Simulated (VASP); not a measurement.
All values below come from PBE GGA with D3 dispersion (Becke-Johnson damping), VASP's PBE PAW potentials (set 64) (plane waves; VASP 6.6.1). For the first row: Numerical set-up: 520 eV cut-off, 7×7×7 Γ-centred mesh, Gaussian smearing of 0.050 eV, potentials Mg Te.

```
system              energy (eV/atom)
------------------  ----------------
MgTe (zinc blende)           -3.4927
Mg atom                      -0.0014
Te atom                      -0.7241
```

Atoms are spin-polarised in a large box without symmetry, with the spin fixed by Hund's rule, and may not be in the lowest state of each functional; no zero-point energy is added.  Spin-orbit coupling is left out, which shifts such energies by up to tenths of an eV for the heavy elements here.

What is the cohesive energy per atom of MgTe?

The references average (1×(-0.0014) + 1×(-0.7241))/2 = -0.3627 eV, so the cohesive energy is -0.3627 − (-3.4927) = 3.130 eV/atom.
